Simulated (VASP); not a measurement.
OSZICAR of a VASP run on Li₃Sb (space group P6_3/mmc):

File OSZICAR:
```
       N       E                     dE             d eps       ncg     rms          rms(c)
DAV:   1     0.132391078011E+03    0.13239E+03   -0.11008E+04   944   0.122E+03
DAV:   2    -0.962605174882E+00   -0.13335E+03   -0.12871E+03  1032   0.294E+02
DAV:   3    -0.230184574748E+02   -0.22056E+02   -0.21974E+02  1543   0.731E+01
DAV:   4    -0.262547037077E+02   -0.32362E+01   -0.32244E+01  1489   0.404E+01
DAV:   5    -0.266193977640E+02   -0.36469E+00   -0.36465E+00  1596   0.869E+00    0.470E+00
DAV:   6    -0.262628519856E+02    0.35655E+00   -0.49052E-01  1077   0.300E+00    0.291E+00
DAV:   7    -0.261731654767E+02    0.89687E-01   -0.44405E-01  1119   0.239E+00    0.632E-01
DAV:   8    -0.261758749491E+02   -0.27095E-02   -0.92829E-02  1210   0.160E+00    0.186E-01
DAV:   9    -0.261761943659E+02   -0.31942E-03   -0.49799E-03  1493   0.395E-01    0.145E-01
DAV:  10    -0.261764676355E+02   -0.27327E-03   -0.63634E-04  1152   0.179E-01    0.436E-02
DAV:  11    -0.261764115659E+02    0.56070E-04   -0.21285E-04  1330   0.775E-02    0.396E-02
DAV:  12    -0.261763978358E+02    0.13730E-04   -0.41207E-05  1131   0.329E-02    0.170E-02
DAV:  13    -0.261763938832E+02    0.39525E-05   -0.12598E-05  1586   0.192E-02    0.556E-03
DAV:  14    -0.261763935335E+02    0.34978E-06   -0.26097E-06   989   0.989E-03
   1 F= -.26176394E+02 E0= -.26176394E+02  d E =-.897925E-08
```

Which electronic solver shows in the log?

It is blocked Davidson (ALGO = Normal, or the opening steps of other solvers). The INCAR had ALGO = Normal.

Can the final energy be trusted as converged?

Self-consistency was reached. It stopped with EDIFF = 1E-6, NELM = 100 (PBEsol GGA, plane waves, VASP's PBE PAW potentials (set 64)).

The structure comes from a computed database's Li3Sb entry (P6_3/mmc); how it stands against other phases isn't given here. The cell was not relaxed at this level. The run is one of a series of settings (KPOINTS 7×7×4 Γ-centred mesh against the base run), some of them coarse on purpose.
